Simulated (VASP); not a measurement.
The cell holds one AgI (wurtzite) (1 1 -2 0) slab, with vacuum along c, ions free to move until forces fall under 0.03 eV/Å, no reconstruction beyond this cell, dipole correction on. Ionisation potential and electron affinity count from the cell's own band edges, surface states included.

Data:

```
AgI
1.0
    7.65394     0.00000     0.00000
    0.00000     8.11254     0.00000
    0.00000     0.00000    24.67401
Ag I
8 8
Cartesian
  0.22258   6.97779  15.16406
  4.04955   5.19102  15.16406
  7.57142   3.48477  13.59929
  3.74445   0.57150  13.59929
  7.57142   7.54104  11.07471
  3.74445   4.62777  11.07471
  0.22258   2.92152   9.50995
  4.04955   1.13475   9.50995
  2.80543   7.51471  15.98963
  6.63240   4.65409  15.98963
  2.79496   3.33866  13.47805
  6.62193   0.71760  13.47805
  2.79496   7.39493  11.19595
  6.62193   4.77387  11.19595
  2.80543   3.45845   8.68438
  6.63240   0.59782   8.68438
```

Method: PBE GGA, VASP's PBE PAW potentials (set 64) (plane waves; VASP). Numerical set-up: 400 eV cut-off, 3×3×1 Γ-centred mesh, Gaussian smearing of 0.050 eV, potentials Ag I.

Slab and bulk use different k-meshes, so the surface energy is good to a few per cent at best. Unless said otherwise, spin-orbit coupling is left out, though it shifts the bands of the heavy elements here.

Q: Predict its surface energy, ionisation potential, electron affinity, band gap (on the k-mesh).

A: 
| Property | Value |
|---|---|
| surface energy | 0.07 J/m² |
| ionisation potential | 5.65 eV |
| electron affinity | 3.68 eV |
| band gap (on the k-mesh) | 1.97 eV |

The cell is a thin slab with vacuum, built from AgI (wurtzite): (110) face.
